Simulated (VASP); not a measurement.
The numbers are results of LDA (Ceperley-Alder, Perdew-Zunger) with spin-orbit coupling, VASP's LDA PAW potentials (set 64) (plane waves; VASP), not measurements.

A VASP calculation is set up with these files.

POSCAR:
```
YPt3
4.100360
  1.0000000000   0.0000000000   0.0000000000
  0.0000000000   1.0000000000   0.0000000000
  0.0000000000   0.0000000000   1.0000000000
Y Pt
1 3
Cart
  0.0000000000   0.0000000000   0.0000000000
  0.5000000000   0.5000000000   0.0000000000
  0.0000000000   0.5000000000   0.5000000000
  0.5000000000   0.0000000000   0.5000000000
```

### INCAR
```
SYSTEM = YPt3
PREC = Accurate
ENCUT = 300
EDIFF = 1E-6
NELM = 100
ALGO = Normal
LREAL = .FALSE.
LASPH = .TRUE.
ISMEAR = 0
SIGMA = 0.2
LMAXMIX = 6
LWAVE = .FALSE.
LCHARG = .FALSE.
ISIF = 2
LSORBIT = .TRUE.
LNONCOLLINEAR = .TRUE.
MAGMOM = 0.0 0.0 0.0 0.0 0.0 0.0 0.0 0.0 0.0 0.0 0.0 0.0
GGA_COMPAT = .FALSE.
LORBIT = 11
```

**KPOINTS**
```
Automatic mesh
0
Gamma
8 8 8
0 0 0
```

POTCAR, in this order: Y_sv Pt (LDA.64 set). Program: vasp_ncl.

What VASP printed:

### OSZICAR
```
       N       E                     dE             d eps       ncg     rms          rms(c)
DAV:   1     0.188506124059E+03    0.18851E+03   -0.15045E+04  3360   0.110E+03
DAV:   2    -0.228565864869E+02   -0.21136E+03   -0.20120E+03  3704   0.296E+02
DAV:   3    -0.358028175982E+02   -0.12946E+02   -0.12580E+02  5240   0.562E+01
DAV:   4    -0.362974671867E+02   -0.49465E+00   -0.49362E+00  4472   0.998E+00
DAV:   5    -0.363101249251E+02   -0.12658E-01   -0.12656E-01  4712   0.152E+00    0.527E+01
DAV:   6    -0.348185235348E+02    0.14916E+01   -0.65170E+00  3976   0.165E+01    0.227E+01
DAV:   7    -0.346035916833E+02    0.21493E+00   -0.10447E+00  3520   0.632E+00    0.150E+01
DAV:   8    -0.345552638893E+02    0.48328E-01   -0.25233E-01  4416   0.309E+00    0.513E+00
DAV:   9    -0.345520375343E+02    0.32264E-02   -0.26456E-02  4336   0.101E+00    0.102E+00
DAV:  10    -0.345490923644E+02    0.29452E-02   -0.17279E-02  3640   0.880E-01    0.414E-01
DAV:  11    -0.345491438162E+02   -0.51452E-04   -0.12988E-03  4696   0.173E-01    0.792E-02
DAV:  12    -0.345491457456E+02   -0.19294E-05   -0.44470E-05  3832   0.408E-02    0.658E-02
DAV:  13    -0.345491458677E+02   -0.12213E-06   -0.52480E-06  3992   0.171E-02
   1 F= -.34549146E+02 E0= -.34514740E+02  d E =-.688121E-01  mag=     0.0000     0.0000     0.0000
```

### OUTCAR
```
------------------------ aborting loop because EDIFF is reached ----------------------------------------
  FORCE on cell =-STRESS in cart. coord.  units (eV):
  Direction    XX          YY          ZZ          XY          YZ          ZX
  --------------------------------------------------------------------------------------
  Total       -4.0075349     -4.0075349     -4.0075349      0.0000000     -0.0000000      0.0000000
  in kB      -93.1369324    -93.1369324    -93.1369324      0.0000000     -0.0000000      0.0000000
  external PRESSURE =     -93.1369324 kB  Pullay stress =       0.0000000 kB
  volume of cell :       68.94
      direct lattice vectors                 reciprocal lattice vectors
     4.100360000  0.000000000  0.000000000     0.243881025  0.000000000  0.000000000
     0.000000000  4.100360000  0.000000000     0.000000000  0.243881025  0.000000000
     0.000000000  0.000000000  4.100360000     0.000000000  0.000000000  0.243881025
 POSITION                                       TOTAL-FORCE (eV/Angst)
 -----------------------------------------------------------------------------------
      0.00000      0.00000      0.00000         0.000000      0.000000      0.000000
      2.05018      2.05018      0.00000         0.000000      0.000000      0.000000
      0.00000      2.05018      2.05018         0.000000      0.000000      0.000000
      2.05018      0.00000      2.05018         0.000000      0.000000      0.000000
 -----------------------------------------------------------------------------------
    total drift:                                0.000000     -0.000000     -0.000000
  FREE ENERGIE OF THE ION-ELECTRON SYSTEM (eV)
  ---------------------------------------------------
  free  energy   TOTEN  =       -34.5491458677 eV

  energy  without entropy=      -34.4803337931  energy(sigma->0) =      -34.51473983

 total charge

# of ion       s       p       d       f       tot
--------------------------------------------------
    1        2.260   6.531   1.186   0.103  10.080
    2        0.678   0.505   8.066   0.000   9.249
    3        0.678   0.505   8.066   0.000   9.249
    4        0.678   0.505   8.066   0.000   9.249
--------------------------------------------------
tot          4.295   8.047  25.382   0.103  37.826

 magnetization (x)

# of ion       s       p       d       f       tot
--------------------------------------------------
    1       -0.000   0.000   0.000   0.000   0.000
    2       -0.000  -0.000   0.000   0.000   0.000
    3        0.000   0.000   0.000   0.000   0.000
    4        0.000   0.000   0.000   0.000   0.000
--------------------------------------------------
tot         -0.000   0.000   0.000   0.000   0.000

 magnetization (y)

# of ion       s       p       d       f       tot
--------------------------------------------------
    1       -0.000  -0.000  -0.000  -0.000  -0.000
    2       -0.000  -0.000   0.000   0.000   0.000
    3        0.000  -0.000  -0.000   0.000  -0.000
    4       -0.000  -0.000   0.000   0.000  -0.000
--------------------------------------------------
tot         -0.000  -0.000  -0.000  -0.000  -0.000

 magnetization (z)

# of ion       s       p       d       f       tot
--------------------------------------------------
    1       -0.000  -0.000  -0.000   0.000  -0.000
    2        0.000   0.000  -0.000   0.000  -0.000
    3        0.000   0.000   0.000   0.000   0.000
    4        0.000  -0.000   0.000   0.000  -0.000
--------------------------------------------------
tot         -0.000   0.000   0.000   0.000   0.000

 Ion:    1  E_soc:     -0.1083138

 Ion:    2  E_soc:     -0.6708466

 Ion:    3  E_soc:     -0.6708466

 Ion:    4  E_soc:     -0.6708466
```
(Selected blocks of OUTCAR.)

At this cut-off the stress carries a Pulay error, which pulls relaxed volumes low.

The structure comes from a computed database's YPt3 entry (Pm-3m); how it stands against other phases isn't given here. The cell was not relaxed at this level. The run is one of a series of settings (GGA_COMPAT = .FALSE., LNONCOLLINEAR = .TRUE., LSORBIT = .TRUE., MAGMOM = 0.0 0.0 0.0 0.0 0.0 0.0 0.0 0.0 0.0 0.0 0.0 0.0, program vasp_ncl against the base run), some of them coarse on purpose.
